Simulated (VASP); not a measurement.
Data:

```
CELL_PARAMETERS angstrom
      4.72472     0.00000     0.00000
      0.00000     4.72472     0.00000
      0.00000     0.00000     4.72472
ATOMIC_POSITIONS crystal
  Ag 0.75000 0.25000 0.75000
  Ag 0.25000 0.75000 0.75000
  Ag 0.75000 0.75000 0.25000
  Ag 0.25000 0.25000 0.25000
  O  0.00000 0.00000 0.00000
  O  0.50000 0.50000 0.50000
```

The numbers are results of MS2 meta-GGA, VASP's PBE PAW potentials (set 64) (plane waves; VASP), not measurements. Settings: 520 eV cut-off, 5×5×5 Γ-centred mesh, tetrahedra with Blöchl corrections, potentials Ag O.

Question: Give the energies of bands 18 to 31 at the high-symmetry points, in eV from the valence-band maximum.

Answer: 
```csv
band,Γ,X,M,R
18,-3.12,-3.27,-3.52,-3.14
19,-3.12,-3.14,-3.20,-3.14
20,-3.01,-3.14,-3.20,-2.99
21,-3.01,-2.88,-3.09,-2.99
22,-3.01,-2.88,-3.09,-2.99
23,-2.74,-2.78,-2.10,-2.82
24,-2.74,-2.78,-2.10,-2.82
25,-2.74,-1.79,-1.81,-1.64
26,0.00,-1.79,-1.81,-0.73
27,0.00,-0.43,-0.82,-0.73
28,0.00,-0.43,-0.82,-0.73
29,0.06,2.11,2.06,2.48
30,1.93,2.11,2.06,2.48
31,1.93,4.66,3.78,2.48
```

The gap is direct, 0.05 eV, from the valence maximum at Γ to the conduction minimum at Γ.

The compound is Ag2O in the cuprite structure. It was relaxed first.
